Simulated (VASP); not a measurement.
Elastic constants (GPa) of a crystal from PBEsol GGA, VASP's PBE PAW potentials (set 64) run with VASP:

|  | xx | yy | zz | yz | xz | xy |
|---|---|---|---|---|---|---|
| xx | 153.4 | 16.7 | 16.7 | 0.0 | 0.0 | 0.0 |
| yy | 16.7 | 153.4 | 16.7 | 0.0 | 0.0 | 0.0 |
| zz | 16.7 | 16.7 | 153.4 | 0.0 | 0.0 | 0.0 |
| yz | 0.0 | 0.0 | 0.0 | 19.5 | 0.0 | 0.0 |
| xz | 0.0 | 0.0 | 0.0 | 0.0 | 19.5 | 0.0 |
| xy | 0.0 | 0.0 | 0.0 | 0.0 | 0.0 | 19.5 |

Problem. Work out the Voigt, Reuss and Hill moduli, Young's modulus and Poisson's ratio.

Solution. All eigenvalues are positive (smallest 19.5 GPa), so the crystal is stable. K_V = (C11+C22+C33+2(C12+C13+C23))/9 = (460.2 + 2×50.1)/9 = 62.3 GPa; G_V = (460.2 − 50.1 + 3×58.5)/15 = 39.0 GPa. From the compliances, K_R = 62.3 GPa and G_R = 27.3 GPa. Hill: K = 62.3 GPa, G = 33.2 GPa, E = 9KG/(3K+G) = 84.5 GPa, ν = (3K−2G)/(2(3K+G)) = 0.274. K/G = 1.88, above Pugh's 1.75; universal anisotropy A^U = 2.15.

Problem. With a density of 5.29 g/cm³, what are the mean sound speeds?

Solution. v_l = √((K+4G/3)/ρ) = 4.49 km/s and v_t = √(G/ρ) = 2.50 km/s. The crystal is SnS (space group Fm-3m), cubic.

The structure comes from a computed database's SnS entry (Fm-3m); how it stands against other phases isn't given here. It was relaxed first.
